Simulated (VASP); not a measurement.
# C₂H₃F, constrained molecular dynamics: which settings are enough?

C₂H₃F, molecule in box, 6 atoms in the cell. PBE, constrained or biased molecular dynamics; PAW potentials C, F, H (PBE set). VASP 6.6.1.

Wanted: energy drift within 1 meV/atom/ps; spread of the total energy within 1 meV/atom.

Temperature (K): 300; Held coordinates: all bonds to hydrogen; Forces: trained on the fly.

POSCAR:
```
H3C2F
   1.00000000000000
     8.5000000000000000    0.0000000000000000    0.0000000000000000
     0.0000000000000000    8.5000000000000000    0.0000000000000000
     0.0000000000000000    0.0000000000000000    8.0000000000000000
  C               F               H
     2     1     3
Direct
     0.4131528667126976    0.5959290650489069    0.3759538990013663
     0.5446934827536261    0.5430543808671936    0.4447557755883803
     0.6154804003166932    0.6211961965973796    0.5736038995843832
     0.3573107666575431    0.7031766172829732    0.4211478127114885
     0.3604272081025565    0.5328894956055342    0.2716579309936136
     0.6104109593632897    0.4375026754582604    0.4106303423715662
```

The series start from Time step (fs): 1; SHAKETOL: 1e-6. Each series keeps the choices made before it, and each single choice may use up half of a tolerance.

## Time step (fs)

| Time step (fs) | Energy drift (meV/atom/ps) | Spread of the total energy (meV/atom) | Time (s) |
|---|---|---|---|
| 4 | 0.0 | 0.8 | 4.2 |
| 3 | 0.0 | 0.4 | 4.6 |
| 2 | 0.0 | 0.2 | 5.3 |
| 1.5 | 0.0 | 0.1 | 7.3 |
| 1 | 0.0 | 0.1 | 11 |
| 0.5 (reference) | 0.0 | 0.0 | 25 |

Chosen: 3, the loosest value from which every tighter one stays within half of the tolerance.

## SHAKETOL

| SHAKETOL | Energy drift (meV/atom/ps) | Spread of the total energy (meV/atom) | Time (s) |
|---|---|---|---|
| 0.01 | -1.2 | 3.5 | 3.9 |
| 0.001 | -0.4 | 1.3 | 4.8 |
| 0.0001 | -0.1 | 0.3 | 4.3 |
| 1e-5 | -0.1 | 0.6 | 4.2 |
| 1e-6 | 0.0 | 0.4 | 4.6 |
| 1e-8 (reference) | 0.0 | 0.3 | 3.8 |

Chosen: 0.0001.

## All choices together

| Input | Energy drift (meV/atom/ps) | Spread of the total energy (meV/atom) | Time (s) |
|---|---|---|---|
| no constraints at a long step (naive) | no result | no result | 1.0 |
| chosen settings | -0.1 | 0.3 | 4.3 |
| reference settings throughout | 0.0 | 0.0 | 18 |

The tolerance is met.

## The input

INCAR:
```
SYSTEM = H3C2F
PREC = Normal
ENCUT = 400
ISYM = 0
ISMEAR = 0
SIGMA = 0.05
LWAVE = .FALSE.
LCHARG = .FALSE.
ML_LMLFF = .TRUE.
ML_MODE = run
NWRITE = 0
IBRION = 0
ISIF = 2
TEBEG = 300
POTIM = 3.0
RANDOM_SEED = 590008 0 0
MDALGO = 1
ANDERSEN_PROB = 0.0
SHAKETOL = 1E-4
NSW = 3330
ML_OUTBLOCK = 10
```

KPOINTS:
```
k-points
0
Gamma
  1 1 1
```

ICONST:
```
R 1 4 0
R 1 5 0
R 2 6 0
```

Commands:
```
cat potpaw_PBE.64/C/POTCAR potpaw_PBE.64/F/POTCAR potpaw_PBE.64/H/POTCAR > POTCAR
cp ../ML_FF ML_FF
cp ../POSCAR.min POSCAR
mpirun -np 4 vasp_gam > vasp.out
```

Limits: ML_FF is the force field of an earlier training run on this subject; POSCAR.min is its relaxed minimum; forces come from a force field fitted to DFT on this subject alone.

The chosen input took VASP 6.6.1 4.3 s on 4 cores (Intel Xeon 6975P-C (Granite Rapids)), a shared host.
